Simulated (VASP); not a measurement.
Given:

```xyz
6
Lattice="4.4307 0.0000 0.0000 -2.2154 3.8371 0.0000 0.0000 0.0000 9.7456" Properties=species:S:1:pos:R:3 pbc="T T T"
Hg     1.0637     0.0127     6.5256
Hg    -0.5491     0.9529     3.2582
Hg     1.6996     2.8710    -0.0139
S      2.3776     0.0026     1.5731
S     -1.2024     2.0754     8.1626
S      1.0413     1.7596     4.8583
```

Computed with PBE GGA, VASP's PBE PAW potentials (set 64) (plane waves; VASP 6.6.1). Run with 300 eV cut-off, 5×5×2 Γ-centred mesh, Gaussian smearing of 0.010 eV, potentials Hg S.

**Question.** Give the stress tensor in GPa (positive for a compressed cell).

**Answer.** 
```
-0.66  -0.44  -0.88
-0.44  -1.20   0.41
-0.88   0.41  -1.24
```
The pressure is its mean diagonal, -1.03 GPa.

The structure comes from a computed database's HgS entry, a phase known from measurement. The cell was not relaxed at this level, atoms are displaced from their ideal sites.
